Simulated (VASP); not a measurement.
# LaSnPd (P1) in VASP: a series of runs

Runs on LaSnPd. Level: PBE. Tasks: single point.

Program: VASP 6.6.1. These are calculated values, not measurements. Logs are shortened: lines on timing, memory, paths and dates and some standing lists are left out, and cuts for length are marked.

### Step 1. The cell of the first run

The typed cell holds 12 atoms: a = 7.515 Å, b = 4.520 Å, c = 8.170 Å, α = 91.22°, β = 89.45°, γ = 89.92°.

### Step 2. Single point, PBE

The input, INCAR:

```
SYSTEM = LaSnPd
PREC = Accurate
ENCUT = 520
EDIFF = 1E-6
ISMEAR = 0
SIGMA = 0.1
LREAL = .FALSE.
LASPH = .TRUE.
NELM = 100
ALGO = Normal
ISIF = 2
LWAVE = .FALSE.
LCHARG = .FALSE.
GGA = PE
NBANDS = 82
```

The input, KPOINTS:

```
regular mesh
0
G
  2 3 2
  0 0 0
```

The input, POSCAR:

```
LaSnPd
1.0
    7.5150880000      0.0051810000      0.0365060000
    0.0031940000      4.5201920000     -0.0492830000
    0.0388740000     -0.0851220000      8.1692490000
Pd La Sn
4 4 4
Direct
    0.7031210749      0.2419910948      0.6158699422
    0.8089021493      0.7631251361      0.0638149620
    0.2105275621      0.2488379782      0.8905709647
    0.3006030952      0.7962079880      0.3873076585
    0.4842466545      0.2726350071      0.1923646057
    0.0282436184      0.7412192264      0.6882303925
    0.9844623913      0.2533090361      0.3008032985
    0.4924765177      0.7122998742      0.8086007572
    0.8324081462      0.2765864043      0.9168882129
    0.6782912566      0.7436588016      0.3922228391
    0.3404756869      0.2793008413      0.5676844197
    0.1688526239      0.7310338659      0.0858092841
```

Potentials or basis: VASP PAW PBE potentials, release 64 (Pd, La, Sn_d).

Run with:

```console
cat potpaw_PBE.64/Pd/POTCAR potpaw_PBE.64/La/POTCAR potpaw_PBE.64/Sn_d/POTCAR > POTCAR
mpirun -np 1 vasp_std > vasp.out
```

OUTCAR:

```text
SYSTEM = LaSnPd
   PREC = Accurate
   ENCUT = 520
   EDIFF = 1E-6
   ISMEAR = 0
   LREAL = .FALSE.
   LASPH = .TRUE.
   NELM = 100
   ISIF = 2
   GGA = PE

 ion  position               nearest neighbor table
   1  0.703  0.242  0.616-   9 2.65  11 2.76  10 2.88  10 2.95   8 3.05   8 3.29   7 3.32   6 3.38
                             6 3.39
   2  0.809  0.763  0.064-   9 2.49   9 2.64  12 2.72  10 2.85   8 3.18   7 3.21   7 3.32   6 3.47
                             5 3.47   5 3.49
   3  0.211  0.249  0.891-  12 2.69  11 2.81   9 2.85  12 2.88   8 3.06   6 3.12   6 3.12   5 3.23
                             8 3.27
   4  0.301  0.796  0.387-  11 2.63  12 2.67  11 2.81  10 2.85   5 3.03   5 3.14   6 3.20   7 3.24
                             7 3.48
   5  0.484  0.273  0.192-   4 3.03  10 3.04   4 3.14   3 3.23  11 3.24  10 3.27  12 3.28   9 3.44
                             2 3.47   2 3.49  12 3.51
   6  0.028  0.741  0.688-   3 3.12   3 3.12   9 3.19   4 3.20  11 3.27   9 3.36   1 3.38   1 3.39
                            12 3.43   2 3.47  11 3.53  10 3.59   8 3.64
   7  0.984  0.253  0.301-  12 3.13   2 3.21  12 3.22   4 3.24  10 3.26   1 3.32   2 3.32  10 3.35
                             9 3.35  11 3.47   4 3.48
   8  0.492  0.712  0.809-  11 2.98   1 3.05   3 3.06   2 3.18   3 3.27   1 3.29  12 3.31   9 3.36
                            11 3.46   6 3.64  10 3.67   9 3.71
   9  0.832  0.277  0.917-   2 2.49   2 2.64   1 2.65   3 2.85   6 3.19   7 3.35   6 3.36   8 3.36
                             5 3.44  12 3.53   8 3.71
  10  0.678  0.744  0.392-   4 2.85   2 2.85   1 2.88   1 2.95   5 3.04   7 3.26   5 3.27   7 3.35
                             6 3.59  11 3.60   8 3.67
  11  0.340  0.279  0.568-   4 2.63   1 2.76   4 2.81   3 2.81   8 2.98   5 3.24   6 3.27   8 3.46
                             7 3.47   6 3.53  10 3.60
  12  0.169  0.731  0.086-   4 2.67   3 2.69   2 2.72   3 2.88   7 3.13   7 3.22   5 3.28   8 3.31
                             6 3.43   5 3.51   9 3.53

  LATTYP: Found a triclinic cell.
 ALAT       =     9.2523220579
 B/A-ratio  =     0.4885759223
 C/A-ratio  =     0.8122478234
 COS(alpha) =     0.0013429612
 COS(beta)  =     0.0091402882
 COS(gamma) =     0.4697533741

  Lattice vectors:

 A1 = (  -0.0420680000,  -4.4350700000,  -8.1199660000)
 A2 = (  -0.0031940000,  -4.5201920000,   0.0492830000)
 A3 = (  -7.5150880000,  -0.0051810000,  -0.0365060000)

Analysis of symmetry for initial positions (statically):
=====================================================================
 Subroutine PRICEL returns:
 Original cell was already a primitive cell.

 Routine SETGRP: Setting up the symmetry group for a
 triclinic supercell.

 Subroutine GETGRP returns: Found  1 space group operations
 (whereof  1 operations were pure point group operations)
 out of a pool of  2 trial point group operations.

The static configuration has the point symmetry C_1 .

Analysis of symmetry for dynamics (positions and initial velocities):
=====================================================================
 Subroutine PRICEL returns:
 Original cell was already a primitive cell.

 Routine SETGRP: Setting up the symmetry group for a
 triclinic supercell.

 Subroutine GETGRP returns: Found  1 space group operations
 (whereof  1 operations were pure point group operations)
 out of a pool of  2 trial point group operations.

The dynamic configuration has the point symmetry C_1 .

 Subroutine INISYM returns: Found  1 space group operations
 (whereof  1 operations are pure point group operations),
 and found     1 'primitive' translations

----------------------------------------------------------------------------------------

                                     Primitive cell

  volume of cell :     277.4684

  direct lattice vectors                    reciprocal lattice vectors
     7.515088000  0.005181000  0.036506000     0.133068791 -0.000100943 -0.000634270
     0.003194000  4.520192000 -0.049283000    -0.000163739  0.221254801  0.002306212
     0.038874000 -0.085122000  8.169249000    -0.000595634  0.001335225  0.122427020

  length of vectors
     7.515178453  4.520461783  8.169784952     0.133070341  0.221266880  0.122435750

[... 33 lines left out ...]
Automatic generation of k-mesh.
 Grid dimensions read from file:
 generate k-points for:    2    3    2

 Generating k-lattice:

  Cartesian coordinates                     Fractional coordinates (reciprocal lattice)
     0.066534396 -0.000050471 -0.000317135     0.500000000  0.000000000  0.000000000
    -0.000054580  0.073751600  0.000768737    -0.000000000  0.333333333  0.000000000
    -0.000297817  0.000667612  0.061213510     0.000000000 -0.000000000  0.500000000

  Length of vectors
     0.066535171  0.073755627  0.061217875

  Shift w.r.t. Gamma in fractional coordinates (k-lattice)
     0.000000000  0.000000000  0.000000000

 Subroutine IBZKPT returns following result:
 ===========================================

 Found      8 irreducible k-points:

 Following reciprocal coordinates:
            Coordinates               Weight
  0.000000  0.000000  0.000000      1.000000
  0.500000 -0.000000  0.000000      1.000000
  0.000000  0.333333 -0.000000      2.000000
  0.500000  0.333333 -0.000000      2.000000
  0.000000  0.000000  0.500000      1.000000
  0.500000  0.000000  0.500000      1.000000
  0.000000  0.333333  0.500000      2.000000
  0.500000  0.333333  0.500000      2.000000
   k-points           NKPTS =      8   k-points in BZ     NKDIM =      8   number of bands    NBANDS=     82
   number of dos      NEDOS =    301   number of ions     NIONS =     12
   total plane-waves  NPLWV = 129024
   dimension x,y,z NGX =    56 NGY =   36 NGZ =   64
   dimension x,y,z NGXF=   112 NGYF=   72 NGZF=  128
   ions per type =               4   4   4
   NGX,Y,Z   is equivalent  to a cutoff of  12.39, 13.24, 13.02 a.u.
   NGXF,Y,Z  is equivalent  to a cutoff of  24.78, 26.48, 26.05 a.u.
 SYSTEM =  LaSnPd
   PREC   = accura    normal or accurate (medium, high low for compatibility)
   ISTART =      0    job   : 0-new  1-cont  2-samecut
   ICHARG =      2    charge: 1-file 2-atom 10-const
   ISPIN  =      1    spin polarized calculation?
   LNONCOLLINEAR =      F non collinear calculations
   LSORBIT =      F    spin-orbit coupling
   LASPH  =      T    aspherical Exc in radial PAW
   ENCUT  =  520.0 eV  38.22 Ry    6.18 a.u.  13.97  8.41 15.19*2*pi/ulx,y,z
   NELM   =    100;   NELMIN=  2; NELMDL= -5     # of ELM steps
   EDIFF  = 0.1E-05   stopping-criterion for ELM
   LREAL  =      F    real-space projection
   EDIFFG = 0.1E-04   stopping-criterion for IOM
   NSW    =      0    number of steps for IOM
   IBRION =     -1    ionic relax: 0-MD 1-quasi-New 2-CG
   NFREE  =      0    steps in history (QN), initial steepest desc. (CG)
   ISIF   =      2    stress and relaxation
   ISYM   =      2    0-nonsym 1-usesym 2-fastsym
   POTIM  = 0.5000    time-step for ionic-motion
   TEBEG  =    0.0;   TEEND  =   0.0 temperature during run
   PSTRESS=    0.0 pullay stress
   NELECT =     140.0000    total number of electrons
   NUPDOWN=      -1.0000    fix difference up-down
   EMIN   =  10.00;   EMAX   =-10.00  energy-range for DOS
   EFERMI =   0.00;   METHOD = LEGACY
   ISMEAR =     0;   SIGMA  =   0.10  broadening in eV -4-tet -1-fermi 0-gaus
   EFERMI_NEDOS =   21; number of points for ismear=-14 and -15
   IALGO  =     38    algorithm
   IMIX   =      4    mixing-type and parameters
     AMIX     =   0.40;   BMIX     =  1.00
     AMIX_MAG =   1.60;   BMIX_MAG =  1.00
  volume/ion in A,a.u.               =      23.12       156.04
  Fermi-wavevector in a.u.,A,eV,Ry     =   1.303306  2.462891 23.110941  1.698606
  Thomas-Fermi vector in A             =   2.434317
   LORBIT       =      0    0 simple, 1 ext, 2 COOP (PROOUT), +10 PAW based schemes
   GGA     = PE    functional components
   LHFCALC =     F    Hartree Fock is set to
   AEXX    =    0.0000 exact exchange contribution
   IVDW    =     0    specifies the selected vdW correction
   LEPSILON=     F    determine dielectric tensor
   LRPA    =     F    only Hartree local field effects (RPA)
 non-spin polarized calculation
 Gauss-broadening in eV      SIGMA  =   0.10
  energy-cutoff  :      520.00
  volume of cell :      277.47
 maximum number of plane-waves:      7506
 NGX is ok and might be reduce to    56
   NGX = 27   NGY = 17   NGZ = 31

 number of electron     140.0000019 magnetization

 Free energy of the ion-electron system (eV)
  ---------------------------------------------------
  ext. energy  EPLUGINS =         0.00000000
  ---------------------------------------------------
  free energy    TOTEN  =       -65.19267610 eV

  energy without entropy =      -65.14074311  energy(sigma->0) =      -65.16670961

 E-fermi :   9.7673     XC(G=0): -11.1215

 val. band max:        9.7397898583   @ k =   0.5000  -0.0000   0.0000
 cond. band min:       9.7811287035   @ k =   0.0000   0.0000   0.5000
 fundamental gap:      0.0413388452
 Fermi energy:         9.7673003493

 k-point     1 :       0.0000    0.0000    0.0000
  band No.  band energies     occupation
      1     -22.8597      2.00000
      2     -22.7754      2.00000
      3     -22.7314      2.00000
      4     -22.6824      2.00000
      5     -11.2607      2.00000
      6     -11.2389      2.00000
[... 669 lines left out ...]
     81      11.7811      0.00000
     82      11.8636      0.00000

------------------------ aborting loop because EDIFF is reached ----------------------------------------

  FORCE on cell =-STRESS in cart. coord.  units (eV):
  Direction    XX          YY          ZZ          XY          YZ          ZX
  --------------------------------------------------------------------------------------
  -------------------------------------------------------------------------------------
  Total       12.2347240     17.8753545     11.9770770      0.4455464      5.0559546      0.7127075
  in kB       70.6466053    103.2171310     69.1588814      2.5727055     29.1944489      4.1153660
  external PRESSURE =      81.0075392 kB  Pullay stress =       0.0000000 kB

 VOLUME and BASIS-vectors are now :
 -----------------------------------------------------------------------------
  energy-cutoff  :      520.00
  volume of cell :      277.47
      direct lattice vectors                 reciprocal lattice vectors
     7.515088000  0.005181000  0.036506000     0.133068791 -0.000100943 -0.000634270
     0.003194000  4.520192000 -0.049283000    -0.000163739  0.221254801  0.002306212
     0.038874000 -0.085122000  8.169249000    -0.000595634  0.001335225  0.122427020

 POSITION                                       TOTAL-FORCE (eV/Angst)
 -----------------------------------------------------------------------------------
      5.30873      1.04506      5.04494         0.197211     -0.063029     -1.101050
      6.08389      3.44823      0.51324        -0.571969      0.953686      1.190712
      1.61755      1.05008      7.27072         0.025384     -0.556616      0.307577
      2.27666      3.56760      3.13575        -0.117992     -0.673938      0.540899
      3.64751      1.21850      1.57572         0.023395     -0.814265     -0.892418
      0.24138      3.29202      5.58683        -0.638177      0.710397     -0.295832
      7.41082      1.12450      2.48079         0.122744     -0.316690      0.470136
      3.73471      3.15345      6.58854         1.063332      1.568974      0.117597
      6.29215      1.17649      7.50705        -0.388544     -1.580777     -0.577018
      5.11504      3.33161      3.19228         0.604421      0.624872      1.144144
      2.58166      1.21593      4.63622        -0.690204     -0.775077     -0.254568
      1.27461      3.29798      0.67113         0.370399      0.922462     -0.650178
 -----------------------------------------------------------------------------------
    total drift:                               -0.000139     -0.001687      0.001146

  FREE ENERGIE OF THE ION-ELECTRON SYSTEM (eV)
  ---------------------------------------------------
  free  energy   TOTEN  =       -65.1926760955 eV

  energy  without entropy=      -65.1407431148  energy(sigma->0) =      -65.16670961
```

Run time: 5.1 min. Hardware: 1 thread of Intel Xeon Platinum 8488C (Sapphire Rapids), shared host; peak memory 0.43 GiB.

What came out:

```
Free energy            : -65.1927 eV
Pressure               : 8.1 GPa
Largest force          : 1.899 eV/Å
Band gap on the k mesh : zero (bands 70 and 71 overlap by 0.67 eV)
```

Forces in eV/Å, atoms in the order of the input:
```
Pd   0.197 -0.063 -1.101
Pd  -0.572  0.954  1.191
Pd   0.025 -0.557  0.308
Pd  -0.118 -0.674  0.541
La   0.023 -0.814 -0.892
La  -0.638  0.710 -0.296
La   0.123 -0.317  0.470
La   1.063  1.569  0.118
Sn  -0.389 -1.581 -0.577
Sn   0.604  0.625  1.144
Sn  -0.690 -0.775 -0.255
Sn   0.370  0.922 -0.650
```

Caveat: the k points lie up to 0.46 Å⁻¹ apart, too coarse for converged energies and pressures of a metal; spin-orbit coupling is left out, which moves the levels of the heavy elements; forces of over 1 eV/Å act on the atoms, so gaps and moduli don't describe the material at rest.

### Step 3. Single point, PBE

The input, INCAR:

```
SYSTEM = LaSnPd
ALGO = Normal ; EDIFF = 1E-6
ENCUT = 520 ; GGA = PE
ISIF = 2 ; ISMEAR = 0
LASPH = .TRUE. ; LCHARG = .TRUE.
LELF = .TRUE. ; LREAL = .FALSE.
LVHAR = .TRUE. ; LWAVE = .FALSE.
NBANDS = 82 ; NELM = 100
PREC = Accurate ; SIGMA = 0.1
```

The input, KPOINTS:

```
k-points
0
G
  2 3 2
  0 0 0
```

The input, POSCAR:

```
LaSnPd
1.0
    7.5150880000      0.0051810000      0.0365060000
    0.0031940000      4.5201920000     -0.0492830000
    0.0388740000     -0.0851220000      8.1692490000
Pd La Sn
4 4 4
Direct
    0.6970323971      0.2369479998      0.6049643784
    0.8082761541      0.7577306376      0.0623651341
    0.2074541994      0.2450669355      0.8924651839
    0.2963105848      0.7990413894      0.3890966039
    0.4865589766      0.2882739332      0.1951362582
    0.0318761171      0.7387072963      0.6838180648
    0.9788474458      0.2544168592      0.3075757173
    0.4922296695      0.7195267931      0.8081635292
    0.8350463834      0.2772291820      0.9115211793
    0.6821304339      0.7477801631      0.3965723160
    0.3465375861      0.2709456144      0.5636452398
    0.1642033788      0.7311726415      0.0915211389
```

Potentials or basis: VASP PAW PBE potentials, release 64 (Pd, La, Sn_d).

Run with:

```console
cat potpaw_PBE.64/Pd/POTCAR potpaw_PBE.64/La/POTCAR potpaw_PBE.64/Sn_d/POTCAR > POTCAR
mpirun -np 1 vasp_std > vasp.out
```

Wall time 4.4 min (1 thread of Intel Xeon Platinum 8488C (Sapphire Rapids), shared host); peak memory 0.43 GiB.

The run converged. Its results:

```
Free energy            : -65.1529 eV
Pressure               : 8.1 GPa
Largest force          : 2.001 eV/Å
Band gap on the k mesh : zero (bands 70 and 71 overlap by 0.60 eV)
```

Forces on the atoms (eV/Å):
```
Pd   0.640  0.139 -0.519
Pd  -0.653  1.228  1.199
Pd   0.155 -0.373  0.196
Pd  -0.003 -0.975  0.454
La  -0.029 -1.111 -1.158
La  -0.571  0.660 -0.118
La   0.361 -0.351  0.119
La   0.864  1.238  0.178
Sn  -0.609 -1.807 -0.604
Sn   0.346  0.612  0.898
Sn  -1.036 -0.140  0.354
Sn   0.538  0.881 -0.999
```

Stress tensor (GPa, compression positive):
```
 7.56  0.42  0.42
 0.42 10.30  3.20
 0.42  3.20  6.45
```

Levels at points of the mesh, in eV from the Fermi level:
| k point | band 66 | band 67 | band 68 | band 69 | band 70 | band 71 | band 72 | band 73 |
| --- | --- | --- | --- | --- | --- | --- | --- | --- |
| (0.00, 0.00, 0.00) | -1.05 | -0.66 | -0.46 | 0.14 | 0.44 | 0.71 | 0.74 | 0.83 |
| (0.50, 0.00, 0.00) | -0.76 | -0.03 | 0.12 | 0.27 | 0.32 | 0.40 | 0.62 | 0.74 |
| (0.00, 0.00, 0.50) | -0.71 | -0.46 | -0.36 | -0.30 | 0.04 | 0.15 | 0.32 | 0.37 |
| (0.50, 0.00, 0.50) | -0.86 | -0.74 | -0.60 | 0.09 | 0.27 | 0.58 | 0.65 | 0.85 |

Caveat: the k points lie up to 0.46 Å⁻¹ apart, too coarse for converged energies and pressures of a metal; spin-orbit coupling is left out, which moves the levels of the heavy elements; forces of over 1 eV/Å act on the atoms, so gaps and moduli don't describe the material at rest.

### Step 4. Single point, PBE

The input, INCAR:

```
PREC     = Accurate       # precision mode
ENCUT    = 520            # plane-wave cutoff, eV
EDIFF    = 1E-6           # SCF threshold, eV
ISMEAR   = 0              # smearing method
SIGMA    = 0.1            # smearing width, eV
LREAL    = False          # projectors in reciprocal space
LASPH    = True           # aspherical terms in the spheres
NELM     = 100            # most SCF steps
ALGO     = Normal         # electronic algorithm
ISIF     = 2              # what is computed and relaxed
LWAVE    = False          # write WAVECAR
LCHARG   = False          # write CHGCAR
GGA      = PE             # functional
NBANDS   = 82             # bands
```

The input, KPOINTS:

```
Automatic mesh
0
Gamma
  2 3 2
```

The input, POSCAR:

```
LaSnPd
1.0
    7.5150880000      0.0051810000      0.0365060000
    0.0031940000      4.5201920000     -0.0492830000
    0.0388740000     -0.0851220000      8.1692490000
Pd La Sn
4 4 4
Direct
    0.6934848610      0.2312544803      0.5947063869
    0.8074407841      0.7583426859      0.0628262120
    0.2074823416      0.2431302037      0.8929203695
    0.2937255156      0.7955289566      0.3900803256
    0.4880613631      0.2994660373      0.1957969963
    0.0368795079      0.7412756565      0.6756345614
    0.9747898686      0.2556099245      0.3152219433
    0.4923561262      0.7333220225      0.8101341208
    0.8356142901      0.2689029976      0.9030508693
    0.6854218671      0.7533038239      0.4001208755
    0.3516038445      0.2673608470      0.5600199840
    0.1606167401      0.7332552481      0.0954120194
```

Run with:

```console
cat potpaw_PBE.64/Pd/POTCAR potpaw_PBE.64/La/POTCAR potpaw_PBE.64/Sn_d/POTCAR > POTCAR
mpirun -np 1 vasp_std > vasp.out
```

It took 5.3 min on 1 thread of Intel Xeon Platinum 8488C (Sapphire Rapids), shared host; peak memory 0.42 GiB.

Results (log left out):

```yaml
Free_energy: -65.1442 eV
Pressure: 8.0 GPa
Largest_force: 1.812 eV/Å
Band_gap_on_the_k_mesh: zero (bands 70 and 71 overlap by 0.50 eV)
```

Forces on the atoms (eV/Å):
```
Pd   0.982  0.495  0.014
Pd  -0.628  0.707  0.895
Pd   0.117 -0.196  0.157
Pd   0.125 -0.947  0.435
La  -0.001 -1.244 -1.317
La  -0.609  0.429  0.279
La   0.595 -0.277 -0.370
La   0.731  0.790  0.074
Sn  -0.640 -1.049 -0.226
Sn   0.096  0.293  0.555
Sn  -1.334  0.228  0.772
Sn   0.564  0.770 -1.267
```

Stress tensor (GPa, compression positive):
```
8.11 0.51 0.45
0.51 9.76 2.88
0.45 2.88 6.00
```

Levels at points of the mesh, in eV from the Fermi level:
| k point | band 66 | band 67 | band 68 | band 69 | band 70 | band 71 | band 72 | band 73 |
| --- | --- | --- | --- | --- | --- | --- | --- | --- |
| (0.00, 0.00, 0.00) | -1.02 | -0.67 | -0.47 | 0.17 | 0.33 | 0.67 | 0.74 | 0.81 |
| (0.50, 0.00, 0.00) | -0.75 | -0.02 | 0.11 | 0.23 | 0.34 | 0.36 | 0.48 | 0.75 |
| (0.00, 0.00, 0.50) | -0.72 | -0.50 | -0.33 | -0.28 | 0.08 | 0.14 | 0.32 | 0.37 |
| (0.50, 0.00, 0.50) | -0.94 | -0.69 | -0.56 | 0.14 | 0.26 | 0.56 | 0.67 | 0.82 |

Caveat: the k points lie up to 0.46 Å⁻¹ apart; spin-orbit coupling is left out, which moves the levels of the heavy elements; forces of over 1 eV/Å act on the atoms, so gaps and moduli don't describe the material at rest.

### Step 5. The runs side by side

```csv
cell,gap on the mesh (eV),pressure (GPa),largest force (eV/Å)
"as given, atomic positions A",none,8.1,1.90
"as given, atomic positions B",none,8.1,2.00
"as given, atomic positions C",none,8.0,1.81
```

Alike in all rows: task single point; level PBE; potentials or basis VASP PAW PBE potentials, release 64 (Pd, La, Sn_d); no spin polarisation; k mesh 2 × 3 × 2; cutoff (eV) 520; smearing gaussian 0.1 eV.

Caveats: all runs use coarse meshes; spin-orbit coupling is left out, which moves the levels of the heavy elements; forces of over 1 eV/Å act on the atoms, so gaps and moduli don't describe the material at rest.

Absolute energies hang on the potentials; compare differences alone.
